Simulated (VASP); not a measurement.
Data:

```
EuO
1.0
    0.00000     2.45502     2.45502
    2.45502     0.00000     2.45502
    2.45502     2.45502     0.00000
Eu O
1 1
Cartesian
  0.00000   0.00000   0.00000
  2.45502   2.45502   2.45502
```

The numbers are results of SCAN meta-GGA, VASP's PBE PAW potentials (set 64) (plane waves; VASP), not measurements. Settings: 520 eV cut-off, 9×9×9 Γ-centred mesh, Gaussian smearing of 0.050 eV, potentials Eu_2 O.

The 4f electrons are frozen in the core of the lanthanide potential, so 4f levels, which can set the real gap, and their magnetism are missing.

Question: What does the run give for the energy per atom (σ→0)?

Answer: 
```yaml
energy per atom (σ→0): -27.744 eV/atom
```

The absolute energy has meaning only against runs of the same code, potentials and settings.

The compound is EuO in the rock salt structure. It was relaxed first, which changed the volume by -13 %.
